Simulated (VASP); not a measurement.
A 71-atom supercell of AlN (wurtzite) holds Ge on the Al site with a neighbouring N vacancy in charge state +0. It is relaxed twice with PBE, once without spin polarisation (0 μB) and once with the total moment held at 2 μB, and each geometry then gets a single HSE06 energy without further relaxation. Method for the energies: HSE06 screened hybrid, VASP's PBE PAW potentials (set 64) (plane waves; VASP). Run with PREC = Normal, LREAL = Auto, ISYM = 0, EDIFF = 1E-5, 400 eV cut-off, 1×1×1 Γ-centred mesh, Gaussian smearing of 0.050 eV, potentials Al N Ge.

The supercell is sampled at Γ alone, which is coarse: total energies, pressure and levels can be off, energies of defects by several tenths of an eV.

Q: Which spin state lies lower, and by how much?

A: The state with 0 μB lies lower, by 0.57 eV.

The cell is a supercell with a defect, built from AlN (wurtzite). The cell's shape and the atoms' positions come from PBE relaxations.
